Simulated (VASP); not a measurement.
# Al in VASP: notebook

One slab, Al, is run at these levels: PBEsol; tasks: single point.

Program: VASP 6.6.1. These are calculated values, not measurements. Logs are shortened: lines on timing, memory, paths and dates and some standing lists are left out, and cuts for length are marked.

### Step 1. The structure

The cell holds a slab with vacuum, 1 atom: a = 2.839 Å, b = 2.839 Å, c = 7.000 Å, α = 90.00°, β = 90.00°, γ = 90.00°.

The slab is cut from a database's or a generator's crystal, which needn't be the stable form of the element.

### Step 2. Single point, PBEsol

INCAR reads:

```
SYSTEM = Al
  PREC = Accurate
  ENCUT = 520
  EDIFF = 1E-6
  ISMEAR = -1
  SIGMA = 0.05
  LREAL = .False.
  LASPH = .True.
  NELM = 80
  ALGO = Normal
  ISIF = 2
  LWAVE = .False.
  LCHARG = .False.
  LDIPOL = .True.
  IDIPOL = 3
  DIPOL = 0.5 0.5 0.500
  GGA = PS
  NBANDS = 8
```

KPOINTS reads:

```
Automatic mesh
0
Gamma
  14 14 1
  0 0 0
```

POSCAR reads:

```
Al
1.0
    2.8388187244      0.0000000000      0.0000000000
    0.0000000000      2.8388187244      0.0000000000
    0.0000000000      0.0000000000      7.0000000000
Al
1
Direct
    0.0000000000      0.0000000000      0.5000000000
```

Potentials or basis: VASP PAW PBE potentials, release 64 (Al).

Started as:

```sh
cat potpaw_PBE.64/Al/POTCAR > POTCAR
mpirun -np 1 vasp_std > vasp.out
```

OUTCAR:

```text
SYSTEM = Al
   PREC = Accurate
   ENCUT = 520
   EDIFF = 1E-6
   ISMEAR = -1
   LREAL = .False.
   LASPH = .True.
   NELM = 80
   ISIF = 2
   GGA = PS

 ion  position               nearest neighbor table
   1  0.000  0.000  0.500-

  LATTYP: Found a simple tetragonal cell.
 ALAT       =     2.8388187244
 C/A-ratio  =     2.4658143684

  Lattice vectors:

 A1 = (   2.8388187244,   0.0000000000,   0.0000000000)
 A2 = (   0.0000000000,   2.8388187244,   0.0000000000)
 A3 = (   0.0000000000,   0.0000000000,   7.0000000000)

Analysis of symmetry for initial positions (statically):
=====================================================================
 Subroutine PRICEL returns:
 Original cell was already a primitive cell.

 Routine SETGRP: Setting up the symmetry group for a
 simple tetragonal supercell.

 Subroutine GETGRP returns: Found 16 space group operations
 (whereof 16 operations were pure point group operations)
 out of a pool of 16 trial point group operations.

The static configuration has the point symmetry D_4h.

Analysis of symmetry for dynamics (positions and initial velocities):
=====================================================================
 Subroutine PRICEL returns:
 Original cell was already a primitive cell.

 Routine SETGRP: Setting up the symmetry group for a
 simple tetragonal supercell.

 Subroutine GETGRP returns: Found 16 space group operations
 (whereof 16 operations were pure point group operations)
 out of a pool of 16 trial point group operations.

The dynamic configuration has the point symmetry D_4h.

 Subroutine INISYM returns: Found 16 space group operations
 (whereof 16 operations are pure point group operations),
 and found     1 'primitive' translations

----------------------------------------------------------------------------------------

                                     Primitive cell

  volume of cell :      56.4122

  direct lattice vectors                    reciprocal lattice vectors
     2.838818724  0.000000000  0.000000000     0.352259195  0.000000000  0.000000000
     0.000000000  2.838818724  0.000000000     0.000000000  0.352259195  0.000000000
     0.000000000  0.000000000  7.000000000     0.000000000  0.000000000  0.142857143

  length of vectors
     2.838818724  2.838818724  7.000000000     0.352259195  0.352259195  0.142857143

  position of ions in fractional coordinates (direct lattice)
     0.000000000  0.000000000  0.500000000

  ion indices of the primitive-cell ions
   primitive index   ion index
                 1           1

----------------------------------------------------------------------------------------

 KPOINTS: Automatic mesh

Automatic generation of k-mesh.
 Grid dimensions read from file:
 generate k-points for:   14   14    1

 Generating k-lattice:

  Cartesian coordinates                     Fractional coordinates (reciprocal lattice)
     0.025161371  0.000000000  0.000000000     0.071428571  0.000000000  0.000000000
     0.000000000  0.025161371  0.000000000     0.000000000  0.071428571  0.000000000
     0.000000000  0.000000000  0.142857143     0.000000000  0.000000000  1.000000000

  Length of vectors
     0.025161371  0.025161371  0.142857143

  Shift w.r.t. Gamma in fractional coordinates (k-lattice)
     0.000000000  0.000000000  0.000000000

 Subroutine IBZKPT returns following result:
 ===========================================

 Found     36 irreducible k-points:

 Following reciprocal coordinates:
            Coordinates               Weight
  0.000000  0.000000  0.000000      1.000000
  0.071429  0.000000  0.000000      4.000000
  0.142857  0.000000  0.000000      4.000000
  0.214286  0.000000  0.000000      4.000000
  0.285714  0.000000  0.000000      4.000000
  0.357143  0.000000  0.000000      4.000000
[... 16 lines left out ...]
  0.285714  0.214286  0.000000      8.000000
  0.357143  0.214286  0.000000      8.000000
 [... further k-points ...]
   k-points           NKPTS =     36   k-points in BZ     NKDIM =     36   number of bands    NBANDS=      8
   number of dos      NEDOS =    301   number of ions     NIONS =      1
   total plane-waves  NPLWV =  31104
   dimension x,y,z NGX =    24 NGY =   24 NGZ =   54
   dimension x,y,z NGXF=    48 NGYF=   48 NGZF=  108
   ions per type =               1
   NGX,Y,Z   is equivalent  to a cutoff of  14.05, 14.05, 12.82 a.u.
   NGXF,Y,Z  is equivalent  to a cutoff of  28.11, 28.11, 25.65 a.u.
 SYSTEM =  Al
   PREC   = accura    normal or accurate (medium, high low for compatibility)
   ISTART =      0    job   : 0-new  1-cont  2-samecut
   ICHARG =      2    charge: 1-file 2-atom 10-const
   ISPIN  =      1    spin polarized calculation?
   LNONCOLLINEAR =      F non collinear calculations
   LSORBIT =      F    spin-orbit coupling
   LASPH  =      T    aspherical Exc in radial PAW
   ENCUT  =  520.0 eV  38.22 Ry    6.18 a.u.   5.28  5.28 13.02*2*pi/ulx,y,z
   NELM   =     80;   NELMIN=  2; NELMDL= -5     # of ELM steps
   EDIFF  = 0.1E-05   stopping-criterion for ELM
   LREAL  =      F    real-space projection
   EDIFFG = 0.1E-04   stopping-criterion for IOM
   NSW    =      0    number of steps for IOM
   IBRION =     -1    ionic relax: 0-MD 1-quasi-New 2-CG
   NFREE  =      0    steps in history (QN), initial steepest desc. (CG)
   ISIF   =      2    stress and relaxation
   ISYM   =      2    0-nonsym 1-usesym 2-fastsym
   POTIM  = 0.5000    time-step for ionic-motion
   TEBEG  =    0.0;   TEEND  =   0.0 temperature during run
   PSTRESS=    0.0 pullay stress
   NELECT =       3.0000    total number of electrons
   NUPDOWN=      -1.0000    fix difference up-down
   EMIN   =  10.00;   EMAX   =-10.00  energy-range for DOS
   EFERMI =   0.00;   METHOD = LEGACY
   ISMEAR =    -1;   SIGMA  =   0.05  broadening in eV -4-tet -1-fermi 0-gaus
   EFERMI_NEDOS =   21; number of points for ismear=-14 and -15
   IALGO  =     38    algorithm
   IMIX   =      4    mixing-type and parameters
     AMIX     =   0.40;   BMIX     =  1.00
     AMIX_MAG =   1.60;   BMIX_MAG =  1.00
  volume/ion in A,a.u.               =      56.41       380.69
  Fermi-wavevector in a.u.,A,eV,Ry     =   0.615636  1.163384  5.156715  0.379008
  Thomas-Fermi vector in A             =   1.673077
   LORBIT       =      0    0 simple, 1 ext, 2 COOP (PROOUT), +10 PAW based schemes
   GGA     = PS    functional components
   LHFCALC =     F    Hartree Fock is set to
   AEXX    =    0.0000 exact exchange contribution
   IVDW    =     0    specifies the selected vdW correction
   LEPSILON=     F    determine dielectric tensor
   LRPA    =     F    only Hartree local field effects (RPA)
 non-spin polarized calculation
  energy-cutoff  :      520.00
  volume of cell :       56.41
 maximum number of plane-waves:      1533
 NGX is ok and might be reduce to    24
   NGX = 11   NGY = 11   NGZ = 27

 dipolmoment           0.000000      0.000000      0.000000 electrons x Angstroem

 number of electron       3.0000000 magnetization

 dipolmoment           0.000000      0.000000     -0.000000 electrons x Angstroem

 Free energy of the ion-electron system (eV)
  ---------------------------------------------------
  ext. energy  EPLUGINS =         0.00000000
  ---------------------------------------------------
  free energy    TOTEN  =        -2.82616821 eV

  energy without entropy =       -2.81790069  energy(sigma->0) =       -2.82203445

 E-fermi :  -0.3146     XC(G=0):  -5.2922

 val. band max:       -0.3301037208   @ k =   0.5000   0.4286   0.0000
 cond. band min:      -0.2679035325   @ k =   0.3571   0.0000   0.0000
 fundamental gap:      0.0622001883
 Fermi energy:        -0.3145698454

 k-point     1 :       0.0000    0.0000    0.0000
  band No.  band energies     occupation
      1      -7.6056      2.00000
      2      -1.4854      2.00000
      3       2.2705      0.00000
      4       8.2865      0.00000
      5       8.8302      0.00000
      6       8.9353      0.00000
      7       9.1301      0.00000
      8       9.1301      0.00000

 k-point     2 :       0.0714    0.0000    0.0000
  band No.  band energies     occupation
      1      -7.5129      2.00000
      2      -1.3970      2.00000
      3       2.3636      0.00000
      4       6.8651      0.00000
      5       8.8659      0.00000
      6       9.0185      0.00000
      7       9.2064      0.00000
      8      10.2505      0.00000

 k-point     3 :       0.1429    0.0000    0.0000
  band No.  band energies     occupation
      1      -7.2354      2.00000
      2      -1.1322      2.00000
      3       2.6395      0.00000
      4       4.9927      0.00000
      5       9.1176      0.00000
      6       9.2519      0.00000
      7       9.4348      0.00000
      8      11.1848      0.00000

 k-point     4 :       0.2143    0.0000    0.0000
  band No.  band energies     occupation
      1      -6.7749      2.00000
      2      -0.6932      1.99897
      3       2.9273      0.00000
      4       3.3222      0.00000
      5       9.2804      0.00000
      6       9.5241      0.00000
      7       9.8136      0.00000
      8      10.1970      0.00000

 k-point     5 :       0.2857    0.0000    0.0000
  band No.  band energies     occupation
      1      -6.1345      2.00000
      2      -0.0858      0.02041
      3       1.3484      0.00000
      4       3.8032      0.00000
      5       7.7445      0.00000
      6      10.0058      0.00000
      7      10.3377      0.00000
      8      10.4990      0.00000

 k-point     6 :       0.3571    0.0000    0.0000
  band No.  band energies     occupation
      1      -5.3204      2.00000
      2      -0.2679      0.56450
      3       0.6734      0.00000
      4       4.6391      0.00000
      5       6.1183      0.00000
      6       9.6619      0.00000
      7      10.9922      0.00000
      8      11.1266      0.00000

 k-point     7 :       0.4286    0.0000    0.0000
  band No.  band energies     occupation
      1      -4.3515      2.00000
      2      -1.7248      2.00000
      3       1.5181      0.00000
      4       4.7415      0.00000
      5       5.6588      0.00000
      6       8.2590      0.00000
      7      11.7031      0.00000
      8      11.7165      0.00000
[... 133 lines left out ...]
 k-point    20 :       0.4286    0.1429    0.0000
  band No.  band energies     occupation
      1      -3.9889      2.00000
      2      -1.3856      2.00000
      3       1.8638      0.00000
      4       5.0984      0.00000
      5       5.9818      0.00000
      6       7.9702      0.00000
      7       9.1178      0.00000
      8      11.0514      0.00000

 k-point    21 :       0.5000    0.1429    0.0000
  band No.  band energies     occupation
      1      -3.1513      2.00000
      2      -2.3833      2.00000
      3       2.3877      0.00000
      4       4.3964      0.00000
      5       6.8862      0.00000
      6       7.4408      0.00000
      7       9.0746      0.00000
      8      10.4455      0.00000

 k-point    22 :       0.2143    0.2143    0.0000
  band No.  band energies     occupation
      1      -5.9489      2.00000
      2       0.0963      0.00054
      3       3.1101      0.00000
      4       3.8672      0.00000
      5       5.1706      0.00000
      6       9.8974      0.00000
      7      10.4469      0.00000
      8      10.8848      0.00000

 k-point    23 :       0.2857    0.2143    0.0000
  band No.  band energies     occupation
      1      -5.3123      2.00000
      2       0.7012      0.00000
      3       1.9335      0.00000
      4       4.4332      0.00000
      5       5.2454      0.00000
      6       8.5240      0.00000
      7      10.7091      0.00000
      8      11.1787      0.00000

 k-point    24 :       0.3571    0.2143    0.0000
  band No.  band energies     occupation
      1      -4.5030      2.00000
      2       0.4449      0.00000
      3       1.4562      0.00000
      4       5.1782      0.00000
      5       5.9175      0.00000
      6       6.9067      0.00000
      7      10.3688      0.00000
      8      10.9254      0.00000

 [... further k-points ...]

------------------------ aborting loop because EDIFF is reached ----------------------------------------

 vacuum level on the upper side and lower side of the slab       (xc-potential included)        -1.679        -1.679

  FORCE on cell =-STRESS in cart. coord.  units (eV):
  Direction    XX          YY          ZZ          XY          YZ          ZX
  --------------------------------------------------------------------------------------
  -------------------------------------------------------------------------------------
  Total       -1.5468216     -1.5468216      0.2258821      0.0000000      0.0000000      0.0000000
  in kB      -43.9316446    -43.9316446      6.4153316      0.0000000      0.0000000      0.0000000
  external PRESSURE =     -27.1493192 kB  Pullay stress =       0.0000000 kB

 VOLUME and BASIS-vectors are now :
 -----------------------------------------------------------------------------
  energy-cutoff  :      520.00
  volume of cell :       56.41
      direct lattice vectors                 reciprocal lattice vectors
     2.838818724  0.000000000  0.000000000     0.352259195  0.000000000  0.000000000
     0.000000000  2.838818724  0.000000000     0.000000000  0.352259195  0.000000000
     0.000000000  0.000000000  7.000000000     0.000000000  0.000000000  0.142857143

 POSITION                                       TOTAL-FORCE (eV/Angst)
 -----------------------------------------------------------------------------------
      0.00000      0.00000      3.50000         0.000000      0.000000      0.000000
 -----------------------------------------------------------------------------------
    total drift:                                0.000000     -0.000000      0.000000

  FREE ENERGIE OF THE ION-ELECTRON SYSTEM (eV)
  ---------------------------------------------------
  free  energy   TOTEN  =        -2.8261682134 eV

  energy  without entropy=       -2.8179006871  energy(sigma->0) =       -2.82203445

 vacuum level on the upper side and lower side of the slab         2.041         2.041
```

It took 7.5 s on 1 thread of Intel Xeon Platinum 8488C (Sapphire Rapids), shared host; peak memory 0.17 GiB.

What came out:

- Free energy: -2.8262 eV
- Band gap on the k mesh: none (metal or under the smearing width)

Caveat: the PAW data sets were made with another functional, which shifts forces and pressure a little.

### Step 3. Single point, PBEsol

This run uses another cell than the first one, of 128.94 Å³/atom, 2.286 times its volume.

INCAR reads:

```
PREC = Accurate
ENCUT = 520
EDIFF = 1E-6
ISMEAR = -1
SIGMA = 0.05
LREAL = F
LASPH = T
NELM = 60
ALGO = Normal
ISIF = 2
LWAVE = F
LCHARG = F
LDIPOL = T
IDIPOL = 3
DIPOL = 0.5 0.5 0.500
GGA = PS
NBANDS = 8
```

KPOINTS reads:

```
regular mesh
0
Gamma
  14 14 1
```

POSCAR, as its differences from that of step 2:

```diff
@@ -4,3 +4,3 @@
     0.0000000000      2.8388187244      0.0000000000
-    0.0000000000      0.0000000000      7.0000000000
+    0.0000000000      0.0000000000     16.0000000000
 Al
```

Potentials or basis: VASP PAW PBE potentials, release 64 (Al).

Started as:

```sh
cat potpaw_PBE.64/Al/POTCAR > POTCAR
mpirun -np 1 vasp_std > vasp.out
```

Wall time 28 s (1 thread of Intel Xeon Platinum 8488C (Sapphire Rapids), shared host); peak memory 0.24 GiB.

The run converged. Its results:

- Free energy: -2.8619 eV
- Band gap on the k mesh: none (metal or under the smearing width)

Levels at points of the mesh, in eV from the Fermi level:
| k point | band 1 | band 2 | band 3 | band 4 | band 5 | band 6 |
| --- | --- | --- | --- | --- | --- | --- |
| (0.00, 0.00, 0.00) | -7.27 | -1.22 | 3.12 | 4.34 | 4.59 | 6.79 |
| (0.50, 0.00, 0.00) | -3.18 | -2.38 | 2.35 | 4.26 | 7.54 | 7.91 |
| (0.50, 0.50, 0.00) | 0.74 | 0.74 | 1.76 | 3.56 | 5.74 | 7.77 |

Caveat: the PAW data sets were made with another functional, which shifts forces and pressure a little.

[end of part 1 of 2]
